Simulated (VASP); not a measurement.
Calculation: modified Becke-Johnson potential (mBJ), VASP's PBE PAW potentials (set 64) (plane waves; VASP).

A VASP calculation is set up with these files.

### KPOINTS
```
Automatic mesh
0
Gamma
4 4 4
0 0 0
```

File POSCAR:
```
Hg4Te4
1
    6.6519102335     0.0000000000     0.0000000000
    0.0000000000     6.6519102335     0.0000000000
    0.0000000000     0.0000000000     6.6519102335
Hg Te
4 4
Direct
  0.0000000000   0.0000000000   0.0000000000
  0.5000000000   0.5000000000   0.0000000000
  0.5000000000   0.0000000000   0.5000000000
  0.0000000000   0.5000000000   0.5000000000
  0.2500000000   0.2500000000   0.2500000000
  0.7500000000   0.7500000000   0.2500000000
  0.7500000000   0.2500000000   0.7500000000
  0.2500000000   0.7500000000   0.7500000000
```

INCAR:
```
ALGO = Normal
EDIFF = 1E-6
ENCUT = 400
ISIF = 0
ISMEAR = 0
LASPH = T
LCHARG = F
LMAXMIX = 6
LMIXTAU = T
LREAL = F
LWAVE = F
METAGGA = MBJ
NELM = 200
PREC = Accurate
SIGMA = 0.05
SYSTEM = Hg4Te4
```

POTCAR, in this order: Hg Te (PBE.64 set). Program: vasp_std. Read from the step before: WAVECAR.

Output of the run:

File OSZICAR:
```
       N       E                     dE             d eps       ncg     rms          rms(c)
DAV:   1     0.555660267443E+04    0.55566E+04   -0.43975E+00   860   0.151E+01    0.735E+00
DAV:   2     0.555666252768E+04    0.59853E-01   -0.33841E+00   860   0.718E+00    0.622E+00
DAV:   3     0.555715425829E+04    0.49173E+00   -0.26379E-01   874   0.211E+00    0.491E+00
DAV:   4     0.555841054924E+04    0.12563E+01   -0.20798E+00   860   0.700E+00    0.329E+00
DAV:   5     0.555820507165E+04   -0.20548E+00   -0.12505E+00   860   0.573E+00    0.143E+00
DAV:   6     0.555853142970E+04    0.32636E+00   -0.37652E-02   860   0.108E+00    0.232E-01
DAV:   7     0.555862459254E+04    0.93163E-01   -0.29190E-02   860   0.678E-01    0.215E-01
DAV:   8     0.555871292555E+04    0.88333E-01   -0.18655E-02   901   0.482E-01    0.162E-01
DAV:   9     0.555878214040E+04    0.69215E-01   -0.66651E-03   860   0.409E-01    0.138E-01
DAV:  10     0.555875251996E+04   -0.29620E-01   -0.20000E-03   860   0.202E-01    0.237E-01
DAV:  11     0.555876182378E+04    0.93038E-02   -0.10203E-04   881   0.652E-02    0.175E-01
DAV:  12     0.555879512960E+04    0.33306E-01   -0.63321E-04   866   0.112E-01    0.533E-02
DAV:  13     0.555879612740E+04    0.99780E-03   -0.78645E-05   887   0.441E-02    0.777E-02
DAV:  14     0.555879539454E+04   -0.73286E-03   -0.81867E-06   808   0.149E-02    0.935E-02
DAV:  15     0.555880878475E+04    0.13390E-01   -0.13956E-05   863   0.229E-02    0.482E-02
DAV:  16     0.555885947926E+04    0.50695E-01   -0.20488E-04   860   0.100E-01    0.187E-01
DAV:  17     0.555886303233E+04    0.35531E-02   -0.44037E-05   860   0.379E-02    0.176E-01
DAV:  18     0.555884510293E+04   -0.17929E-01   -0.24560E-05   974   0.272E-02    0.966E-02
DAV:  19     0.555884174413E+04   -0.33588E-02   -0.10642E-05   711   0.166E-02    0.956E-02
DAV:  20     0.555883236413E+04   -0.93800E-02   -0.11722E-05   860   0.227E-02    0.644E-02
DAV:  21     0.555883494006E+04    0.25759E-02   -0.32744E-06   706   0.104E-02    0.792E-02
DAV:  22     0.555883481406E+04   -0.12600E-03   -0.18554E-07   439   0.264E-03    0.771E-02
DAV:  23     0.555882811567E+04   -0.66984E-02   -0.18288E-06   480   0.923E-03    0.505E-02
DAV:  24     0.555882541586E+04   -0.26998E-02   -0.76703E-07   433   0.445E-03    0.416E-02
DAV:  25     0.555882541159E+04   -0.42660E-05   -0.15233E-07   430   0.212E-03    0.422E-02
DAV:  26     0.555882507144E+04   -0.34015E-03   -0.13523E-07   430   0.230E-03    0.399E-02
DAV:  27     0.555882453362E+04   -0.53782E-03   -0.93897E-08   430   0.173E-03    0.381E-02
DAV:  28     0.555882501175E+04    0.47813E-03   -0.94870E-08   430   0.132E-03    0.400E-02
DAV:  29     0.555882453243E+04   -0.47932E-03   -0.37012E-08   430   0.109E-03    0.376E-02
DAV:  30     0.555882138577E+04   -0.31467E-02   -0.49770E-07   430   0.401E-03    0.253E-02
DAV:  31     0.555881928647E+04   -0.20993E-02   -0.35686E-07   430   0.325E-03    0.174E-02
DAV:  32     0.555881743424E+04   -0.18522E-02   -0.18212E-07   430   0.244E-03    0.105E-02
DAV:  33     0.555881579266E+04   -0.16416E-02   -0.23341E-07   430   0.237E-03    0.518E-03
DAV:  34     0.555881477713E+04   -0.10155E-02   -0.11420E-07   430   0.163E-03    0.210E-03
DAV:  35     0.555881494207E+04    0.16494E-03   -0.73758E-08   430   0.132E-03    0.273E-03
DAV:  36     0.555881493249E+04   -0.95776E-05   -0.17883E-08   430   0.667E-04    0.219E-03
DAV:  37     0.555881469299E+04   -0.23950E-03   -0.88380E-09   430   0.642E-04    0.123E-03
DAV:  38     0.555881465191E+04   -0.41086E-04   -0.25458E-09   430   0.281E-04    0.989E-04
DAV:  39     0.555881457634E+04   -0.75569E-04   -0.21042E-09   430   0.225E-04    0.666E-04
DAV:  40     0.555881452222E+04   -0.54112E-04   -0.19007E-09   430   0.243E-04    0.454E-04
DAV:  41     0.555881464210E+04    0.11988E-03   -0.10325E-09   430   0.211E-04    0.145E-04
DAV:  42     0.555881463916E+04   -0.29411E-05   -0.28044E-10   430   0.101E-04    0.619E-05
DAV:  43     0.555881464230E+04    0.31424E-05   -0.78910E-11   430   0.601E-05    0.580E-05
DAV:  44     0.555881464553E+04    0.32297E-05   -0.10360E-11   430   0.431E-05    0.282E-05
DAV:  45     0.555881465144E+04    0.59125E-05    0.13572E-11   430   0.252E-05    0.790E-06
DAV:  46     0.555881464906E+04   -0.23877E-05    0.52443E-12   430   0.151E-05    0.167E-05
DAV:  47     0.555881464941E+04    0.34825E-06    0.36602E-11   430   0.900E-06
   1 F= 0.55588146E+04 E0= 0.55588153E+04  d E =-.120520E-02
```

File OUTCAR:
```
------------------------ aborting loop because EDIFF is reached ----------------------------------------
  volume of cell :      294.33
      direct lattice vectors                 reciprocal lattice vectors
     6.651910233  0.000000000  0.000000000     0.150332756  0.000000000  0.000000000
     0.000000000  6.651910233  0.000000000     0.000000000  0.150332756  0.000000000
     0.000000000  0.000000000  6.651910233     0.000000000  0.000000000  0.150332756
 POSITION                                       TOTAL-FORCE (eV/Angst)
 -----------------------------------------------------------------------------------
      0.00000      0.00000      0.00000         0.000000      0.000000      0.000000
      3.32596      3.32596      0.00000         0.000000     -0.000000      0.000000
      3.32596      0.00000      3.32596         0.000000      0.000000      0.000000
      0.00000      3.32596      3.32596         0.000000      0.000000      0.000000
      1.66298      1.66298      1.66298        -0.000000     -0.000000     -0.000000
      4.98893      4.98893      1.66298        -0.000000      0.000000     -0.000000
      4.98893      1.66298      4.98893        -0.000000     -0.000000     -0.000000
      1.66298      4.98893      4.98893        -0.000000      0.000000     -0.000000
 -----------------------------------------------------------------------------------
    total drift:                                0.000000     -0.000000     -0.000000
  FREE ENERGIE OF THE ION-ELECTRON SYSTEM (eV)
  ---------------------------------------------------
  free  energy   TOTEN  =      5558.8146494050 eV

  energy  without entropy=     5558.8158546053  energy(sigma->0) =     5558.81525201

     CMBJ =    1.0000

     CMBJA=   -0.0120

     CMBJB=    1.0230

     CMBJE=    0.5000

    CMBJ =    1.2582
```
(Selected blocks of OUTCAR.)

### OUTCAR
```
 val. band max:        2.4306970548   @ k =   0.0000   0.0000   0.0000

 cond. band min:       3.7276726522   @ k =   0.5000   0.5000   0.5000


 Fermi energy:         2.4459257343

 k-point     1 :       0.0000    0.0000    0.0000
  band No.  band energies     occupation
      1      -8.7408      2.00000
      2      -8.1664      2.00000
      3      -8.1664      2.00000
      4      -8.1664      2.00000
      5      -4.4460      2.00000
      6      -4.4460      2.00000
      7      -4.4460      2.00000
      8      -4.2020      2.00000
      9      -4.2020      2.00000
     10      -4.2020      2.00000
     11      -4.1814      2.00000
     12      -4.1814      2.00000
     13      -4.1814      2.00000
     14      -4.1814      2.00000
     15      -4.1814      2.00000
     16      -4.1814      2.00000
     17      -3.9922      2.00000
     18      -3.9922      2.00000
     19      -3.9422      2.00000
     20      -3.9422      2.00000
     21      -3.9422      2.00000
     22      -3.6112      2.00000
     23      -3.6112      2.00000
     24      -3.6112      2.00000
     25      -2.2094      2.00000
     26      -2.2094      2.00000
     27      -2.2094      2.00000
     28       0.6382      2.00000
     29       0.6382      2.00000
     30       0.6382      2.00000
     31       0.6382      2.00000
     32       0.6382      2.00000
     33       0.6382      2.00000
     34       2.2906      1.99999
     35       2.4307      1.33334
     36       2.4307      1.33334
     37       2.4307      1.33334
     38       4.7920      0.00000
     39       4.7920      0.00000
     40       4.7920      0.00000
     41       5.8378      0.00000
     42       5.8378      0.00000
     43       5.8378      0.00000

 k-point     2 :       0.2500    0.0000    0.0000
  band No.  band energies     occupation
      1      -8.6618      2.00000
      2      -8.2555      2.00000
      3      -8.1668      2.00000
      4      -8.1668      2.00000
      5      -4.4156      2.00000
...
```

mBJ is a potential without an energy functional, so only the levels count. Unless said otherwise, spin-orbit coupling is left out, though it shifts the bands of the heavy elements here.

The printed band edges don't enclose a gap: the threefold level at Γ (bands 35 to 37) is only partly filled, so HgTe comes out here as a zero-gap semimetal.

The cell is a supercell. The cell's shape comes from a PBE relaxation.
